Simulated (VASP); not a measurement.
# AlOs (P4/mmm) in VASP: relaxation of cell and atoms with PBEsol

Aim: the relaxation of cell and atoms of AlOs with PBEsol.

Everything below comes from runs of VASP 6.6.1. Logs are shortened: lines on timing, memory, paths and dates and some standing lists are left out, and cuts for length are marked.

**1. The cell of the first run**

The structure is tetragonal, space group P4/mmm (No. 123). The conventional cell has a = 2.782 Å, b = 2.782 Å, c = 3.935 Å, α = 90.00°, β = 90.00°, γ = 90.00°. Within 3.7 Å of Os (site symmetry 4/mmm) lie 4 Os at 2.78 Å and 8 Al at 2.78 Å. Within 3.7 Å of Al (site symmetry 4/mmm) lie 8 Os at 2.78 Å and 4 Al at 2.78 Å.

**2. Relaxation of cell and atoms, PBEsol**

File INCAR:

```
SYSTEM = AlOs
PREC     = Accurate       ! precision mode
ENCUT    = 600            ! plane-wave cutoff, eV
EDIFF    = 1E-7           ! SCF threshold, eV
ISMEAR   = 1              ! smearing method
SIGMA    = 0.1            ! smearing width, eV
LREAL    = .False.        ! projectors in reciprocal space
LASPH    = .True.         ! aspherical terms in the spheres
NELM     = 120            ! most SCF steps
ALGO     = Normal         ! electronic algorithm
ISIF     = 3              ! what is computed and relaxed
LWAVE    = .False.        ! write WAVECAR
LCHARG   = .False.        ! write CHGCAR
GGA      = PS             ! functional
IBRION   = 2              ! ionic algorithm
NSW      = 80             ! ionic steps
EDIFFG   = -0.02          ! ionic threshold
GGA_COMPAT= .False.      
NELMIN   = 4
```

File KPOINTS:

```
Automatic mesh
0
Gamma
  5 5 5
  0 0 0
```

File POSCAR:

```
AlOs
1.0
    3.9350000000      0.0000000000      0.0000000000
    0.0000000000      3.9350000000      0.0000000000
    0.0000000000      0.0000000000      3.9350000000
Os Al
2 2
Direct
    0.0000000000      0.0000000000      0.0000000000
    0.0000000000      0.5000000000      0.5000000000
    0.5000000000      0.0000000000      0.5000000000
    0.5000000000      0.5000000000      0.0000000000
```

Potentials or basis: VASP PAW PBE potentials, release 64 (Os, Al).

On the command line:

```sh
> cat potpaw_PBE.64/Os/POTCAR potpaw_PBE.64/Al/POTCAR > POTCAR
> mpirun -np 1 vasp_std > vasp.out
```

OUTCAR:

```text
SYSTEM = AlOs
   PREC = Accurate
   ENCUT = 600
   EDIFF = 1E-7
   ISMEAR = 1
   LREAL = .False.
   LASPH = .True.
   NELM = 120
   ISIF = 3
   GGA = PS
   IBRION = 2
   NSW = 80
   EDIFFG = -0.02
   NELMIN = 4

 ion  position               nearest neighbor table
   1  0.000  0.000  0.000-   2 2.78   3 2.78   4 2.78   2 2.78   3 2.78   2 2.78   4 2.78   2 2.78
                             3 2.78   4 2.78   3 2.78   4 2.78
   2  0.000  0.500  0.500-   1 2.78   3 2.78   4 2.78   1 2.78   4 2.78   1 2.78   3 2.78   1 2.78
                             3 2.78   4 2.78   4 2.78   3 2.78
   3  0.500  0.000  0.500-   1 2.78   2 2.78   4 2.78   1 2.78   4 2.78   2 2.78   4 2.78   4 2.78
                             1 2.78   2 2.78   1 2.78   2 2.78
   4  0.500  0.500  0.000-   1 2.78   2 2.78   3 2.78   2 2.78   3 2.78   1 2.78   3 2.78   3 2.78
                             1 2.78   2 2.78   2 2.78   1 2.78

  LATTYP: Found a simple cubic cell.
 ALAT       =     3.9350000000

  Lattice vectors:

 A1 = (   3.9350000000,   0.0000000000,   0.0000000000)
 A2 = (   0.0000000000,   3.9350000000,   0.0000000000)
 A3 = (   0.0000000000,   0.0000000000,   3.9350000000)

Analysis of symmetry for initial positions (statically):
=====================================================================
 Subroutine PRICEL returns following result:

  LATTYP: Found a simple tetragonal cell.
 ALAT       =     2.7824651840
 C/A-ratio  =     1.4142135624

  Lattice vectors:

 A1 = (   0.0000000000,   1.9675000000,  -1.9675000000)
 A2 = (   0.0000000000,   1.9675000000,   1.9675000000)
 A3 = (   3.9350000000,   0.0000000000,   0.0000000000)

   2 primitive cells build up your supercell.

 Routine SETGRP: Setting up the symmetry group for a
 simple cubic supercell.

 Subroutine GETGRP returns: Found 16 space group operations
 (whereof 16 operations were pure point group operations)
 out of a pool of 48 trial point group operations.

The static configuration has the point symmetry D_4h.

Analysis of symmetry for dynamics (positions and initial velocities):
=====================================================================
 Subroutine PRICEL returns following result:

  LATTYP: Found a simple tetragonal cell.
 ALAT       =     2.7824651840
 C/A-ratio  =     1.4142135624

  Lattice vectors:

 A1 = (   0.0000000000,   1.9675000000,  -1.9675000000)
 A2 = (   0.0000000000,   1.9675000000,   1.9675000000)
 A3 = (   3.9350000000,   0.0000000000,   0.0000000000)

   2 primitive cells build up your supercell.

 Routine SETGRP: Setting up the symmetry group for a
 simple cubic supercell.

 Subroutine GETGRP returns: Found 16 space group operations
 (whereof 16 operations were pure point group operations)
 out of a pool of 48 trial point group operations.

The dynamic configuration has the point symmetry D_4h.

 Subroutine INISYM returns: Found 16 space group operations
 (whereof 16 operations are pure point group operations),
 and found     2 'primitive' translations

----------------------------------------------------------------------------------------

                                     Primitive cell

  volume of cell :      30.4652

  direct lattice vectors                    reciprocal lattice vectors
     0.000000000  1.967500000 -1.967500000     0.000000000  0.254129606 -0.254129606
     0.000000000  1.967500000  1.967500000     0.000000000  0.254129606  0.254129606
     3.935000000  0.000000000  0.000000000     0.254129606  0.000000000  0.000000000

  length of vectors
     2.782465184  2.782465184  3.935000000     0.359393536  0.359393536  0.254129606

  position of ions in fractional coordinates (direct lattice)
     0.000000000  0.000000000  0.000000000
     0.500000000  0.500000000  0.500000000

  ion indices of the primitive-cell ions
   primitive index   ion index
                 1           1
                 2           3

----------------------------------------------------------------------------------------

 KPOINTS: Automatic mesh

Automatic generation of k-mesh.
[... 26 lines left out ...]
  0.400000  0.000000  0.000000      2.000000
  0.000000  0.400000  0.000000      4.000000
  0.200000  0.200000  0.000000      8.000000
[... 10 lines left out ...]
  0.200000  0.400000  0.400000      8.000000
  0.400000  0.400000  0.400000      8.000000
   k-points           NKPTS =     18   k-points in BZ     NKDIM =     18   number of bands    NBANDS=     15
   number of dos      NEDOS =    301   number of ions     NIONS =      4
   total plane-waves  NPLWV =  32768
   dimension x,y,z NGX =    32 NGY =   32 NGZ =   32
   dimension x,y,z NGXF=    64 NGYF=   64 NGZF=   64
   ions per type =               2   2
   NGX,Y,Z   is equivalent  to a cutoff of  13.52, 13.52, 13.52 a.u.
   NGXF,Y,Z  is equivalent  to a cutoff of  27.04, 27.04, 27.04 a.u.
 SYSTEM =  AlOs
   PREC   = accura    normal or accurate (medium, high low for compatibility)
   ISTART =      0    job   : 0-new  1-cont  2-samecut
   ICHARG =      2    charge: 1-file 2-atom 10-const
   ISPIN  =      1    spin polarized calculation?
   LNONCOLLINEAR =      F non collinear calculations
   LSORBIT =      F    spin-orbit coupling
   LASPH  =      T    aspherical Exc in radial PAW
   ENCUT  =  600.0 eV  44.10 Ry    6.64 a.u.   7.86  7.86  7.86*2*pi/ulx,y,z
   NELM   =    120;   NELMIN=  4; NELMDL= -5     # of ELM steps
   EDIFF  = 0.1E-06   stopping-criterion for ELM
   LREAL  =      F    real-space projection
   EDIFFG = -.2E-01   stopping-criterion for IOM
   NSW    =     80    number of steps for IOM
   IBRION =      2    ionic relax: 0-MD 1-quasi-New 2-CG
   NFREE  =      1    steps in history (QN), initial steepest desc. (CG)
   ISIF   =      3    stress and relaxation
   ISYM   =      2    0-nonsym 1-usesym 2-fastsym
   POTIM  = 0.5000    time-step for ionic-motion
   TEBEG  =    0.0;   TEEND  =   0.0 temperature during run
   PSTRESS=    0.0 pullay stress
   NELECT =      22.0000    total number of electrons
   NUPDOWN=      -1.0000    fix difference up-down
   EMIN   =  10.00;   EMAX   =-10.00  energy-range for DOS
   EFERMI =   0.00;   METHOD = LEGACY
   ISMEAR =     1;   SIGMA  =   0.10  broadening in eV -4-tet -1-fermi 0-gaus
   EFERMI_NEDOS =   21; number of points for ismear=-14 and -15
   IALGO  =     38    algorithm
   IMIX   =      4    mixing-type and parameters
     AMIX     =   0.40;   BMIX     =  1.00
     AMIX_MAG =   1.60;   BMIX_MAG =  1.00
  volume/ion in A,a.u.               =      15.23       102.79
  Fermi-wavevector in a.u.,A,eV,Ry     =   1.165747  2.202942 18.489857  1.358966
  Thomas-Fermi vector in A             =   2.302269
   LORBIT       =      0    0 simple, 1 ext, 2 COOP (PROOUT), +10 PAW based schemes
   GGA     = PS    functional components
   LHFCALC =     F    Hartree Fock is set to
   AEXX    =    0.0000 exact exchange contribution
   IVDW    =     0    specifies the selected vdW correction
   LEPSILON=     F    determine dielectric tensor
   LRPA    =     F    only Hartree local field effects (RPA)
 conjugate gradient relaxation of ions
 non-spin polarized calculation
 Methfessel and Paxton  Order N= 1 SIGMA  =   0.10
  energy-cutoff  :      600.00
  volume of cell :       60.93
 maximum number of plane-waves:      2052
 NGX is ok and might be reduce to    32
   NGX = 15   NGY = 15   NGZ = 15

--------------------------------------- Ionic step        1  -------------------------------------------

 number of electron      22.0000001 magnetization

 Free energy of the ion-electron system (eV)
  ---------------------------------------------------
  ext. energy  EPLUGINS =         0.00000000
  ---------------------------------------------------
  free energy    TOTEN  =       -32.75389010 eV

  energy without entropy =      -32.75795652  energy(sigma->0) =      -32.75524558

------------------------ aborting loop because EDIFF is reached ----------------------------------------

  FORCE on cell =-STRESS in cart. coord.  units (eV):
  Direction    XX          YY          ZZ          XY          YZ          ZX
  --------------------------------------------------------------------------------------
  -------------------------------------------------------------------------------------
  Total       -9.7947326     -5.3194573     -5.3194573      0.0000000     -0.0000000      0.0000000
  in kB     -257.5543895   -139.8761584   -139.8761584      0.0000000     -0.0000000      0.0000000
  external PRESSURE =    -179.1022355 kB  Pullay stress =       0.0000000 kB
[... 95 lines left out ...]
  FREE ENERGIE OF THE ION-ELECTRON SYSTEM (eV)
  ---------------------------------------------------
  free  energy   TOTEN  =       -33.1403082976 eV

  energy  without entropy=      -33.1407629703  energy(sigma->0) =      -33.14045986

 E-fermi :  10.6686     XC(G=0): -13.0314

 val. band max:       10.6502652829   @ k =   0.2000   0.2000   0.2000
 cond. band min:      10.6797815623   @ k =   0.0000   0.2000   0.0000
 fundamental gap:      0.0295162793
 Fermi energy:        10.6685792716

 k-point     1 :       0.0000    0.0000    0.0000
  band No.  band energies     occupation
      1      -1.6802      2.00000
      2       2.0001      2.00000
      3       4.0852      2.00000
      4       4.5232      2.00000
      5       5.0375      2.00000
      6       6.8997      2.00000
      7       6.8997      2.00000
      8       8.8217      2.00000
      9      10.6182      1.74456
     10      10.6182      1.74456
     11      10.7854     -0.06987
     12      11.4872     -0.00000
     13      11.4872     -0.00000
     14      11.6679     -0.00000
[... 293 lines left out ...]
      2       3.0114      2.00000
      3       5.1873      2.00000
      4       5.5302      2.00000
      5       6.7438      2.00000
      6       6.7688      2.00000
      7       6.9393      2.00000
      8       7.7191      2.00000
      9       8.1095      2.00000
     10       9.0220      2.00000
     11       9.1978      2.00000
     12       9.8558      2.00000
     13      11.6160     -0.00000
     14      11.8989     -0.00000
     15      17.8245      0.00000

[... ionic steps 4 to 13 ...]

--------------------------------------- Ionic step       14  -------------------------------------------

 number of electron      21.9999998 magnetization

------------------------ aborting loop because EDIFF is reached ----------------------------------------
[... 71 lines left out ...]
--------------------------------------- Ionic step       16  -------------------------------------------

 number of electron      21.9999999 magnetization

 Free energy of the ion-electron system (eV)
  ---------------------------------------------------
  ext. energy  EPLUGINS =         0.00000000
  ---------------------------------------------------
  free energy    TOTEN  =       -34.05810519 eV

  energy without entropy =      -34.05692703  energy(sigma->0) =      -34.05771247

 E-fermi :   8.8978     XC(G=0): -12.7187

 val. band max:        8.8834515728   @ k =   0.0000   0.4000   0.2000
 cond. band min:       8.8987168957   @ k =   0.4000   0.4000   0.2000
 fundamental gap:      0.0152653229
 Fermi energy:         8.8977860149

 k-point     1 :       0.0000    0.0000    0.0000
  band No.  band energies     occupation
      1      -2.0374      2.00000
      2       2.1819      2.00000
      3       4.6293      2.00000
      4       4.6702      2.00000
      5       4.7232      2.00000
      6       6.9486      2.00000
      7       6.9486      2.00000
      8       7.7878      2.00000
      9       7.7878      2.00000
     10       9.2179     -0.00006
     11       9.3917     -0.00000
     12       9.3917     -0.00000
     13      10.9685      0.00000
     14      13.0452      0.00000
[... 336 lines left out ...]
  FREE ENERGIE OF THE ION-ELECTRON SYSTEM (eV)
  ---------------------------------------------------
  free  energy   TOTEN  =       -34.0581051852 eV

  energy  without entropy=      -34.0569270323  energy(sigma->0) =      -34.05771247

 reached required accuracy - stopping structural energy minimisation
```

Wall time 3.1 min (1 thread of Intel Xeon (Emerald Rapids), shared host); peak memory 0.2 GiB.

What came out:

- Free energy: -34.0581 eV
- Relaxed volume: 13.46 Å³/atom
- Relaxed cell: a = 2.948 Å, b = 4.273 Å, c = 4.273 Å, α = 90.00°, β = 90.00°, γ = 90.00°
- Space group after relaxing (to 0.1 Å): Pm-3m (No. 221)
- Energy gained by relaxing: 326.1 meV/atom
- Ionic steps: 16
- Pressure after relaxing: 0.0 GPa
- Band gap on the k mesh: zero (bands 11 and 12 overlap by 3.22 eV)

Step by step:
```tsv
step	energy change (eV)	largest force (eV/Å)	pressure (GPa)	volume (Å³)
1	0.0000	0.0000	-17.91	60.93
2	0.7970	0.0000	57.19	47.06
3	-0.3864	0.0000	0.61	55.44
4	-0.3876	0.0000	1.64	55.21
5	-0.5189	0.0000	0.28	55.20
6	-1.0389	0.0000	-1.81	54.59
7	0.2020	0.0000	29.52	50.47
8	-1.1971	0.0000	-1.01	54.17
9	-1.2432	0.0000	5.63	52.77
10	-1.2973	0.0000	1.50	53.51
11	-1.3008	0.0000	2.29	53.35
12	-1.2991	0.0000	2.70	53.27
13	-1.1986	0.0000	-11.34	56.59
14	-1.3034	0.0000	0.04	53.82
15	-1.3034	0.0000	0.10	53.80
16	-1.3042	0.0000	-0.03	53.83
```

Final structure:
```yaml
crystal:
  lattice:
    - [2.94785, 0.00000, 0.00000]
    - [0.00000, 4.27316, 0.00000]
    - [0.00000, 0.00000, 4.27316]
  atoms:
    - { symbol: Os, position: [0.00000, 0.00000, 0.00000] }
    - { symbol: Os, position: [0.00000, 0.50000, 0.50000] }
    - { symbol: Al, position: [0.50000, 0.00000, 0.50000] }
    - { symbol: Al, position: [0.50000, 0.50000, 0.00000] }
```

Caveat: a cell axis changed by over 15 % at a fixed basis, so the end point is rough; the PAW data sets were made with another functional, which shifts forces and pressure a little; spin-orbit coupling is left out, which moves the levels of the heavy elements.
